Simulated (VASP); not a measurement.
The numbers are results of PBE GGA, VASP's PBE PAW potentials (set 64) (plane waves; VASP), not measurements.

VASP ran on this input.

INCAR:
```
SYSTEM = Zn32ClSe31
PREC = Normal; ENCUT = 400; LREAL = Auto
LASPH = .TRUE.; ISYM = 0; NELECT = 578.0
EDIFF = 1E-5; NELM = 100; NELMIN = 4
ALGO = Fast; LMAXMIX = 4
ISMEAR = 0; SIGMA = 0.05
GGA = PE
IBRION = 2; NSW = 60; ISIF = 2
EDIFFG = -0.03
LWAVE = .FALSE.; LCHARG = .FALSE.
```

**POSCAR**
```
Zn32ClSe31
1.0
 11.4825331920   0.0000000000   0.0000000000
  0.0000000000  11.4825331920   0.0000000000
  0.0000000000   0.0000000000  11.4825331920
Zn Se Cl
32 31 1
Cartesian
  5.7412665960   0.0000000000   0.0000000000
  8.6118998940   2.8706332980   0.0000000000
  8.6118998940   0.0000000000   2.8706332980
  0.0000000000   0.0000000000   0.0000000000
  2.8706332980   2.8706332980   0.0000000000
  5.7412665960   5.7412665960   0.0000000000
  8.6118998940   8.6118998940   0.0000000000
  2.8706332980   0.0000000000   2.8706332980
  5.7166710099   2.8270341195   2.9138880005
  8.6008651796   5.7289917680   2.8859854449
  5.7412665960   0.0000000000   5.7412665960
  8.6392053579   2.8515952580   5.7896884385
  8.6118998940   0.0000000000   8.6118998940
  0.0000000000   5.7412665960   0.0000000000
  2.8706332980   8.6118998940   0.0000000000
  0.0000000000   2.8706332980   2.8706332980
  2.8706332980   5.7412665960   2.8706332980
  5.7412665960   8.6118998940   2.8706332980
  0.0000000000   0.0000000000   5.7412665960
  2.8706332980   2.8706332980   5.7412665960
  5.7358812879   5.7133640403   5.7803186914
  8.6118998940   8.6118998940   5.7412665960
  2.8706332980   0.0000000000   8.6118998940
  5.7412665960   2.8706332980   8.6118998940
  8.6118998940   5.7412665960   8.6118998940
  0.0000000000   8.6118998940   2.8706332980
  0.0000000000   5.7412665960   5.7412665960
  2.8706332980   8.6118998940   5.7412665960
  0.0000000000   2.8706332980   8.6118998940
  2.8706332980   5.7412665960   8.6118998940
  5.7412665960   8.6118998940   8.6118998940
  0.0000000000   8.6118998940   8.6118998940
  7.1765832450   1.4353166490   1.4353166490
 10.0472165430   4.3059499470   1.4353166490
 10.0472165430   1.4353166490   4.3059499470
  1.4353166490   1.4353166490   1.4353166490
  4.3059499470   4.3059499470   1.4353166490
  7.1765832450   7.1765832450   1.4353166490
 10.0472165430  10.0472165430   1.4353166490
  4.3059499470   1.4353166490   4.3059499470
 10.0472165430   7.1765832450   4.3059499470
  7.1765832450   1.4353166490   7.1765832450
 10.0472165430   4.3059499470   7.1765832450
 10.0472165430   1.4353166490  10.0472165430
  1.4353166490   7.1765832450   1.4353166490
  4.3059499470  10.0472165430   1.4353166490
  1.4353166490   4.3059499470   4.3059499470
  4.3059499470   7.1765832450   4.3059499470
  7.1765832450  10.0472165430   4.3059499470
  1.4353166490   1.4353166490   7.1765832450
  4.3059499470   4.3059499470   7.1765832450
  7.1765832450   7.1765832450   7.1765832450
 10.0472165430  10.0472165430   7.1765832450
  4.3059499470   1.4353166490  10.0472165430
  7.1765832450   4.3059499470  10.0472165430
 10.0472165430   7.1765832450  10.0472165430
  1.4353166490  10.0472165430   4.3059499470
  1.4353166490   7.1765832450   7.1765832450
  4.3059499470  10.0472165430   7.1765832450
  1.4353166490   4.3059499470  10.0472165430
  4.3059499470   7.1765832450  10.0472165430
  7.1765832450  10.0472165430  10.0472165430
  1.4353166490  10.0472165430  10.0472165430
  7.1813025661   4.3532694663   4.3461847433
```

KPOINTS:
```
Automatic mesh
0
Gamma
1 1 1
0 0 0
```

POTCAR, in this order: Zn Se Cl (PBE.64 set). Program: vasp_gam.

The run wrote:

OSZICAR:
```
...
DAV:   2     0.136880993101E+04   -0.56928E+04   -0.55263E+04   692   0.510E+02
DAV:   3    -0.232523853287E+02   -0.13921E+04   -0.12923E+04   742   0.201E+02
DAV:   4    -0.191194368077E+03   -0.16794E+03   -0.16515E+03   792   0.698E+01
DAV:   5    -0.196527897385E+03   -0.53335E+01   -0.52981E+01   768   0.119E+01    0.282E+01
RMM:   6    -0.187150289307E+03    0.93776E+01   -0.26538E+01   692   0.108E+01    0.212E+01
RMM:   7    -0.186412664532E+03    0.73762E+00   -0.11638E+01   692   0.608E+00    0.603E+00
RMM:   8    -0.186553454888E+03   -0.14079E+00   -0.18078E+00   700   0.245E+00    0.305E+00
RMM:   9    -0.186482306512E+03    0.71148E-01   -0.62662E-01   692   0.191E+00    0.187E+00
RMM:  10    -0.186465174350E+03    0.17132E-01   -0.14208E-01   692   0.105E+00    0.327E-01
RMM:  11    -0.186468615557E+03   -0.34412E-02   -0.26118E-02   713   0.277E-01    0.361E-01
RMM:  12    -0.186468115638E+03    0.49992E-03   -0.10243E-02   694   0.272E-01    0.671E-02
RMM:  13    -0.186468106841E+03    0.87966E-05   -0.10591E-03   715   0.624E-02    0.371E-02
RMM:  14    -0.186468133520E+03   -0.26678E-04   -0.28673E-04   711   0.381E-02    0.229E-02
RMM:  15    -0.186468125579E+03    0.79403E-05   -0.12514E-04   647   0.294E-02    0.933E-03
RMM:  16    -0.186468129274E+03   -0.36950E-05   -0.34395E-05   477   0.103E-02
   1 F= -.18646813E+03 E0= -.18646813E+03  d E =-.186468E+03
       N       E                     dE             d eps       ncg     rms          rms(c)
DAV:   1    -0.186561412279E+03   -0.93287E-01   -0.28345E+01   744   0.753E+00    0.124E+00
RMM:   2    -0.186581846569E+03   -0.20434E-01   -0.26546E-01   692   0.884E-01    0.581E-01
RMM:   3    -0.186583881555E+03   -0.20350E-02   -0.35510E-02   694   0.325E-01    0.387E-01
RMM:   4    -0.186584005929E+03   -0.12437E-03   -0.71751E-03   714   0.174E-01    0.219E-01
RMM:   5    -0.186583968393E+03    0.37535E-04   -0.19378E-03   698   0.896E-02    0.439E-02
RMM:   6    -0.186584001843E+03   -0.33449E-04   -0.43011E-04   706   0.353E-02    0.308E-02
RMM:   7    -0.186584005759E+03   -0.39161E-05   -0.12756E-04   586   0.210E-02    0.129E-02
RMM:   8    -0.186584007037E+03   -0.12784E-05   -0.34286E-05   468   0.114E-02
   2 F= -.18658401E+03 E0= -.18658401E+03  d E =-.115878E+00
       N       E                     dE             d eps       ncg     rms          rms(c)
DAV:   1    -0.186603806184E+03   -0.19800E-01   -0.40505E+01   744   0.907E+00    0.140E+00
RMM:   2    -0.186632194471E+03   -0.28388E-01   -0.37271E-01   692   0.107E+00    0.638E-01
RMM:   3    -0.186634782338E+03   -0.25879E-02   -0.47896E-02   694   0.388E-01    0.428E-01
RMM:   4    -0.186634835388E+03   -0.53050E-04   -0.91049E-03   711   0.205E-01    0.266E-01
RMM:   5    -0.186634736549E+03    0.98839E-04   -0.26965E-03   695   0.104E-01    0.551E-02
RMM:   6    -0.186634784242E+03   -0.47693E-04   -0.59583E-04   717   0.417E-02    0.363E-02
RMM:   7    -0.186634786922E+03   -0.26797E-05   -0.17332E-04   601   0.241E-02    0.149E-02
RMM:   8    -0.186634789477E+03   -0.25547E-05   -0.46114E-05   502   0.124E-02
   3 F= -.18663479E+03 E0= -.18663479E+03  d E =-.166660E+00
       N       E                     dE             d eps       ncg     rms          rms(c)
DAV:   1    -0.186634939709E+03   -0.15279E-03   -0.23188E-01   752   0.691E-01    0.102E-01
RMM:   2    -0.186635087869E+03   -0.14816E-03   -0.19763E-03   692   0.747E-02    0.454E-02
RMM:   3    -0.186635104171E+03   -0.16302E-04   -0.26793E-04   625   0.279E-02    0.305E-02
RMM:   4    -0.186635104069E+03    0.10194E-06   -0.47147E-05   510   0.134E-02
   4 F= -.18663510E+03 E0= -.18663510E+03  d E =-.166975E+00
       N       E                     dE             d eps       ncg     rms          rms(c)
DAV:   1    -0.186659341124E+03   -0.24237E-01   -0.10421E+01   728   0.474E+00    0.603E-01
RMM:   2    -0.186665028575E+03   -0.56875E-02   -0.74477E-02   692   0.485E-01    0.250E-01
RMM:   3    -0.186665763930E+03   -0.73536E-03   -0.10183E-02   694   0.179E-01    0.179E-01
RMM:   4    -0.186665767234E+03   -0.33037E-05   -0.18039E-03   703   0.924E-02    0.101E-01
RMM:   5    -0.186665747427E+03    0.19808E-04   -0.53439E-04   692   0.466E-02    0.252E-02
RMM:   6    -0.186665756013E+03   -0.85868E-05   -0.12080E-04   615   0.185E-02    0.198E-02
RMM:   7    -0.186665757617E+03   -0.16039E-05   -0.34843E-05   475   0.116E-02
   5 F= -.18666576E+03 E0= -.18666576E+03  d E =-.306535E-01
       N       E                     dE             d eps       ncg     rms          rms(c)
DAV:   1    -0.186675172764E+03   -0.94168E-02   -0.24134E+01   728   0.725E+00    0.886E-01
RMM:   2    -0.186688700849E+03   -0.13528E-01   -0.17516E-01   692   0.759E-01    0.364E-01
RMM:   3    -0.186690394106E+03   -0.16933E-02   -0.23465E-02   694   0.279E-01    0.268E-01
RMM:   4    -0.186690426092E+03   -0.31986E-04   -0.41798E-03   704   0.143E-01    0.163E-01
RMM:   5    -0.186690363507E+03    0.62585E-04   -0.12761E-03   692   0.709E-02    0.364E-02
RMM:   6    -0.186690379861E+03   -0.16354E-04   -0.26820E-04   698   0.283E-02    0.288E-02
RMM:   7    -0.186690382708E+03   -0.28468E-05   -0.79405E-05   546   0.167E-02
   6 F= -.18669038E+03 E0= -.18669038E+03  d E =-.552786E-01
       N       E                     dE             d eps       ncg     rms          rms(c)
DAV:   1    -0.186690308983E+03    0.70878E-04   -0.33670E+00   752   0.273E+00    0.327E-01
RMM:   2    -0.186692141109E+03   -0.18321E-02   -0.23603E-02   692   0.273E-01    0.130E-01
RMM:   3    -0.186692381154E+03   -0.24005E-03   -0.32724E-03   694   0.103E-01    0.965E-02
RMM:   4    -0.186692384551E+03   -0.33972E-05   -0.58271E-04   707   0.519E-02    0.600E-02
RMM:   5    -0.186692375527E+03    0.90242E-05   -0.17805E-04   657   0.261E-02    0.139E-02
RMM:   6    -0.186692378163E+03   -0.26361E-05   -0.36891E-05   483   0.105E-02
   7 F= -.18669238E+03 E0= -.18669238E+03  d E =-.572741E-01
       N       E                     dE             d eps       ncg     rms          rms(c)
DAV:   1    -0.186695635455E+03   -0.32599E-02   -0.94354E+00   720   0.475E+00    0.572E-01
RMM:   2    -0.186702243559E+03   -0.66081E-02   -0.80581E-02   692   0.519E-01    0.217E-01
RMM:   3    -0.186703030688E+03   -0.78713E-03   -0.10739E-02   697   0.197E-01    0.164E-01
RMM:   4    -0.186703045956E+03   -0.15269E-04   -0.18396E-03   704   0.968E-02    0.112E-01
RMM:   5    -0.186702998064E+03    0.47893E-04   -0.56991E-04   692   0.477E-02    0.238E-02
RMM:   6    -0.186703005631E+03   -0.75676E-05   -0.11702E-04   629   0.187E-02    0.175E-02
RMM:   7    -0.186703005642E+03   -0.10768E-07   -0.34857E-05   481   0.106E-02
   8 F= -.18670301E+03 E0= -.18670301E+03  d E =-.106275E-01
       N       E                     dE             d eps       ncg     rms          rms(c)
DAV:   1    -0.186703092505E+03   -0.86874E-04   -0.16933E-01   768   0.639E-01    0.764E-02
RMM:   2    -0.186703213317E+03   -0.12081E-03   -0.14314E-03   692   0.688E-02    0.283E-02
RMM:   3    -0.186703228294E+03   -0.14977E-04   -0.19584E-04   665   0.266E-02    0.215E-02
RMM:   4    -0.186703228828E+03   -0.53338E-06   -0.34314E-05   473   0.132E-02
   9 F= -.18670323E+03 E0= -.18670323E+03  d E =-.108507E-01
       N       E                     dE             d eps       ncg     rms          rms(c)
DAV:   1    -0.186705096247E+03   -0.18680E-02   -0.13990E+00   720   0.206E+00    0.148E-01
RMM:   2    -0.186705643858E+03   -0.54761E-03   -0.68730E-03   692   0.167E-01    0.586E-02
RMM:   3    -0.186705711250E+03   -0.67392E-04   -0.10165E-03   693   0.617E-02    0.385E-02
RMM:   4    -0.186705711490E+03   -0.23968E-06   -0.17169E-04   706   0.301E-02    0.286E-02
RMM:   5    -0.186705706231E+03    0.52581E-05   -0.52376E-05   549   0.144E-02
  10 F= -.18670571E+03 E0= -.18670571E+03  d E =-.247740E-02
```

**OUTCAR**
```
------------------------ aborting loop because EDIFF is reached ----------------------------------------
  FORCE on cell =-STRESS in cart. coord.  units (eV):
  Direction    XX          YY          ZZ          XY          YZ          ZX
  --------------------------------------------------------------------------------------
  Total       17.4608629     17.4722546     17.4655909      0.0184885     -0.0291487     -0.0125847
  in kB       18.4783486     18.4904042     18.4833521      0.0195659     -0.0308473     -0.0133180
  external PRESSURE =      18.4840350 kB  Pullay stress =       0.0000000 kB
  volume of cell :     1513.96
      direct lattice vectors                 reciprocal lattice vectors
    11.482533192  0.000000000  0.000000000     0.087088797  0.000000000  0.000000000
     0.000000000 11.482533192  0.000000000     0.000000000  0.087088797  0.000000000
     0.000000000  0.000000000 11.482533192     0.000000000  0.000000000  0.087088797
  FREE ENERGIE OF THE ION-ELECTRON SYSTEM (eV)
  ---------------------------------------------------
  free  energy   TOTEN  =      -186.7057062315 eV

  energy  without entropy=     -186.7057062315  energy(sigma->0) =     -186.70570623

 reached required accuracy - stopping structural energy minimisation
```
(Selected blocks of OUTCAR.)

CONTCAR:
```
Zn32ClSe31
   1.00000000000000
    11.4825331920000000    0.0000000000000000    0.0000000000000000
     0.0000000000000000   11.4825331920000000    0.0000000000000000
     0.0000000000000000    0.0000000000000000   11.4825331920000000
  Zn              Se              Cl
    32    31     1
Direct
     0.4999117866143390    0.9999050406738909    0.0001354894732661
     0.7499019849834493    0.2500073414053978    0.9989309171973659
     0.7499388877245492    0.9987186587855247    0.2500976590979953
     0.0001305791669862    0.9997852124528476    0.9998870055929424
     0.2500316831710746    0.2499022339269958    0.0001702515207177
     0.4999292961267235    0.4997731830618480    0.9990482398335239
     0.7501386927033697    0.7500832497143499    0.0000053235104212
     0.2495259154958537    0.9994876129318265    0.2496865458663821
     0.4917621259721565    0.2414962556589459    0.2426496593479083
     0.7581304939561865    0.5082340599517435    0.2420335021189080
     0.5000904941540684    0.9984759689211482    0.5001487508437015
     0.7590372144854993    0.2410865953870653    0.5093642459748755
     0.7502685043013310    0.9994843139167622    0.7505519709352586
     0.0000344710167157    0.5000727457916896    0.0000965630025391
     0.2497976552933998    0.7501040458313826    0.9999007139883060
     0.0011880774471719    0.2499978293305809    0.2501041457306175
     0.2489103583349878    0.4998861431801987    0.2501061570897261
     0.4999194875608324    0.7510056769523668    0.2502326093745177
     0.0002143974558115    0.9996379717855812    0.5002283013845142
     0.2484624976145254    0.2499925847767211    0.5001265825841261
     0.4913175399874707    0.5085632568406565    0.5092745553445759
     0.7499780330054259    0.7512031343982316    0.5000384967081191
     0.2498332147134182    0.9997720254200412    0.7502530865689926
     0.5000009550566923    0.2499180824512281    0.7515656202389519
     0.7499445102891218    0.5000316897203101    0.7514981919319441
     0.0001923081720527    0.7501171809701629    0.2498451568379229
     0.0013173115094217    0.5000440117356846    0.4999899919666158
     0.2498620148163871    0.7500725368117387    0.5001889269745285
     0.0004603242021340    0.2496698619107820    0.7506906749609702
     0.2494833562221439    0.5003001963012527    0.7505948127457546
     0.4996650969063509    0.7503239450548352    0.7506082610633495
     0.0001407837012880    0.7501415801014721    0.7502152706800870
     0.6261810725891290    0.1253074999513994    0.1255465057017887
     0.8746034318055219    0.3737562608685633    0.1254572061086752
     0.8748740339563574    0.1250755844868913    0.3739089433137923
     0.1250405377618534    0.1250652537794771    0.1251223207297321
     0.3754984931419634    0.3759467472530215    0.1257002886470081
     0.6237159393609903    0.6246912560581723    0.1253771285611294
     0.8749282797310239    0.8748714072646564    0.1251542200185164
     0.3749160022409905    0.1248630534050442    0.3765933726429909
     0.8747774372866679    0.6247899889434513    0.3763179701297187
     0.6237729044014660    0.1249417869198947    0.6251561128712610
     0.8751417251629647    0.3763329244454181    0.6252432171697504
     0.8748695874193357    0.1250278300620047    0.8750825916900934
     0.1249436286077389    0.6248288232377379    0.1251898778408452
     0.3751078710403341    0.8749768992673063    0.1251673147576073
     0.1249758578842543    0.3750074291439829    0.3750019962308659
     0.3752404257016101    0.6246322995347775    0.3740677169018433
     0.6250066406469892    0.8748858133592483    0.3750353280284490
     0.1248144823347638    0.1249478923442617    0.6250809751659019
     0.3748996520194623    0.3736291773901274    0.6252453138086784
     0.6262537884927156    0.6250194499246605    0.6251751995386791
     0.8749174150873599    0.8750314690384510    0.6250072101550898
     0.3750218516739637    0.1249739984866801    0.8753040005881739
     0.6249701350268281    0.3749790713792561    0.8751545855049808
     0.8749663427119910    0.6249351273487275    0.8752591565359428
     0.1249643716133580    0.8748608673545456    0.3751108518014101
     0.1250892263249461    0.6249469869316311    0.6250080113179156
     0.3750101005976720    0.8747959300611216    0.6250696494341244
     0.1250250476631480    0.3749663285030966    0.8753688261796750
     0.3750679533697283    0.6248234998949285    0.8751164629733527
     0.6249751310847906    0.8749672512096615    0.8752920080846600
     0.1249783615839663    0.8749623579742440    0.8750634534121325
     0.6251492195151785    0.3750325080242992    0.3765805036657868
```

File OUTCAR:
```
 val. band max:        2.3627110957   @ k =   0.0000   0.0000   0.0000

 cond. band min:       3.6303442612   @ k =   0.0000   0.0000   0.0000


 Fermi energy:         2.6285713953

 k-point     1 :       0.0000    0.0000    0.0000
  band No.  band energies     occupation
      1     -14.1141      2.00000
      2     -11.6959      2.00000
      3     -11.2928      2.00000
      4     -11.2916      2.00000
      5     -11.2908      2.00000
      6     -11.2660      2.00000
      7     -11.2657      2.00000
      8     -11.1953      2.00000
      9     -11.0674      2.00000
     10     -11.0666      2.00000
     11     -11.0662      2.00000
     12     -11.0236      2.00000
     13     -11.0223      2.00000
     14     -11.0218      2.00000
     15     -11.0017      2.00000
     16     -11.0006      2.00000
     17     -10.9995      2.00000
     18     -10.9856      2.00000
     19     -10.9855      2.00000
     20     -10.9431      2.00000
     21     -10.9430      2.00000
     22     -10.9429      2.00000
     23     -10.9425      2.00000
     24     -10.8455      2.00000
     25     -10.7793      2.00000
     26     -10.7789      2.00000
     27     -10.7322      2.00000
     28     -10.7312      2.00000
     29     -10.7306      2.00000
     30     -10.6939      2.00000
     31     -10.6938      2.00000
     32     -10.6844      2.00000
     33      -5.2198      2.00000
     34      -5.2192      2.00000
     35      -5.2187      2.00000
     36      -5.1989      2.00000
     37      -5.1989      2.00000
     38      -5.1769      2.00000
     39      -5.1765      2.00000
     40      -5.1761      2.00000
     41      -5.1693      2.00000
     42      -5.1689      2.00000
     43      -5.1686      2.00000
     44      -5.1684      2.00000
     45      -5.1383      2.00000
     46      -5.1379      2.00000
     47      -5.1375      2.00000
     48      -5.1169      2.00000
     49      -5.1168      2.00000
     50      -5.0815      2.00000
     51      -5.0813      2.00000
...
```

The cell is charged, with a uniform compensating background. The supercell is sampled at Γ alone, which is coarse: total energies, pressure and levels can be off, energies of defects by several tenths of an eV.

The cell is a supercell with a defect, built from ZnSe (zinc blende): Cl_Se, charge -1. The run is not spin-polarised, so no state with unpaired spins was tried. Cl on a Se site is a donor, and at charge -1 two electrons fill the bottom of the conduction band. VASP prints this filled level (2.36 eV) as the valence band maximum, while the host's valence band ends at 1.26 eV. The next level, at 3.63 eV, is a higher conduction state at Γ of the supercell, so the two printed band edges don't give the gap of ZnSe.
